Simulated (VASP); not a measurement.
Output of a VASP run:

File OSZICAR:
```
       N       E                     dE             d eps       ncg     rms          rms(c)
DAV:   1     0.320590766770E+03    0.32059E+03   -0.18972E+04 12056   0.147E+03
DAV:   2     0.105615537746E+01   -0.31953E+03   -0.31528E+03 10465   0.421E+02
DAV:   3    -0.296660318795E+02   -0.30722E+02   -0.30009E+02 14754   0.118E+02
DAV:   4    -0.305547083171E+02   -0.88868E+00   -0.88808E+00 12356   0.200E+01
DAV:   5    -0.305719166357E+02   -0.17208E-01   -0.17206E-01 12938   0.334E+00    0.152E+01
DAV:   6    -0.280606148922E+02    0.25113E+01   -0.21268E+01 14117   0.420E+01    0.132E+01
DAV:   7    -0.283138636278E+02   -0.25325E+00   -0.18542E+00 11790   0.129E+01    0.781E+00
DAV:   8    -0.283246001956E+02   -0.10737E-01   -0.30034E-01 14309   0.550E+00    0.360E+00
DAV:   9    -0.283179196406E+02    0.66806E-02   -0.54168E-02 14081   0.248E+00    0.532E-01
DAV:  10    -0.283227804006E+02   -0.48608E-02   -0.52626E-03 12281   0.634E-01    0.253E-01
DAV:  11    -0.283231401215E+02   -0.35972E-03   -0.43397E-04 12854   0.161E-01    0.154E-01
DAV:  12    -0.283232631031E+02   -0.12298E-03   -0.16174E-04 12094   0.864E-02    0.739E-02
DAV:  13    -0.283232848082E+02   -0.21705E-04   -0.29331E-05 12138   0.495E-02    0.178E-02
DAV:  14    -0.283232833857E+02    0.14224E-05   -0.12689E-05 12766   0.215E-02    0.977E-03
DAV:  15    -0.283232847133E+02   -0.13275E-05   -0.15940E-06  7255   0.139E-02    0.421E-03
DAV:  16    -0.283232846997E+02    0.13611E-07   -0.14614E-07  6468   0.289E-03
   1 F= -.28323285E+02 E0= -.28323285E+02  d E =-.302005E-24  mag=     0.0000
```

### OUTCAR
```
------------------------ aborting loop because EDIFF is reached ----------------------------------------
  FORCE on cell =-STRESS in cart. coord.  units (eV):
  Direction    XX          YY          ZZ          XY          YZ          ZX
  --------------------------------------------------------------------------------------
  Total       -2.8368289     -2.7167500     -2.1093120     -0.0630707     -0.1221723     -0.1034915
  in kB      -62.0973323    -59.4688408    -46.1722062     -1.3805986     -2.6743147     -2.2653980
  external PRESSURE =     -55.9127931 kB  Pullay stress =       0.0000000 kB
  volume of cell :       73.19
      direct lattice vectors                 reciprocal lattice vectors
     5.349045000  2.648333000  2.583400000     0.280423845 -0.094398961 -0.096771650
     2.674522000  5.296667000  2.583400000    -0.093474603  0.283196917 -0.096771650
     2.674522000  2.648333000  5.166801000    -0.093474603 -0.094398960  0.290314986
 POSITION                                       TOTAL-FORCE (eV/Angst)
 -----------------------------------------------------------------------------------
      0.00000      0.00000      0.00000        -0.005061      0.016544      0.021071
      5.34904      5.29667      5.16680         0.031683      0.015418      0.018276
      2.67452      2.64833      2.58340         0.096854      0.057986      0.064719
      8.10019      7.94500      7.75020        -0.123476     -0.089947     -0.104066
 -----------------------------------------------------------------------------------
    total drift:                                0.000029     -0.000030     -0.000025
  FREE ENERGIE OF THE ION-ELECTRON SYSTEM (eV)
  ---------------------------------------------------
  free  energy   TOTEN  =       -28.3232846997 eV

  energy  without entropy=      -28.3232846997  energy(sigma->0) =      -28.32328470

 total charge

# of ion       s       p       d       tot
------------------------------------------
    1        0.202   6.144   4.935  11.281
    2        0.207   6.152   4.937  11.295
    3        1.326   2.394   0.000   3.721
    4        1.326   2.395   0.000   3.722
--------------------------------------------------
tot          3.062  17.085   9.871  30.018

 magnetization (x)

# of ion       s       p       d       tot
------------------------------------------
    1        0.020   0.014   4.204   4.239
    2       -0.021  -0.016  -4.193  -4.230
    3       -0.001   0.002   0.000   0.001
    4       -0.001  -0.001   0.000  -0.002
--------------------------------------------------
tot         -0.002  -0.001   0.011   0.008
```
(Selected blocks of OUTCAR.)

**POSCAR**
```
MnS
1
    5.3490450000     2.6483330000     2.5834000000
    2.6745220000     5.2966670000     2.5834000000
    2.6745220000     2.6483330000     5.1668010000
Mn S
2 2
Direct
  0.0000000000   0.0000000000   0.0000000000
  0.5000000000   0.5000000000   0.5000000000
  0.2500000000   0.2500000000   0.2500000000
  0.7714870000   0.7428380000   0.7428380000
```

### Question
Write an INCAR and KPOINTS that could have produced this output.

### Answer
Several could match; the one computed here: the input of the run itself, PBE GGA, plane waves, VASP's PBE PAW potentials (set 64).

File KPOINTS:
```
K-points
0
G
 6 6 6
0 0 0
```

**INCAR**
```
ALGO = Normal   # blocked Davidson
ISMEAR = 0   # Gaussian
LMAXMIX = 4   # l cut-off of mixed one-centre charges
PREC = Accurate
NELM = 100   # most electronic steps
ISIF = 2   # forces and stress, cell fixed
LASPH = .True.   # aspherical one-centre terms
LCHARG = .False.
LORBIT = 10
GGA = PE   # PBE
EDIFF = 1E-6   # SCF stop (eV)
LREAL = .False.   # projection in real space or not
ISPIN = 2   # spin-polarised
ENCUT = 400   # plane-wave cut-off (eV)
LWAVE = .False.
MAGMOM = 5.0 -5.0 0.0 0.0
SYSTEM = MnS
SIGMA = 0.05   # width (eV)
```

POTCAR, in this order: Mn_pv S (PBE.64 set). Program: vasp_std.

The compound is MnS in the rock salt, AFM-II order structure. The cell was not relaxed at this level, atoms are displaced from their ideal sites.
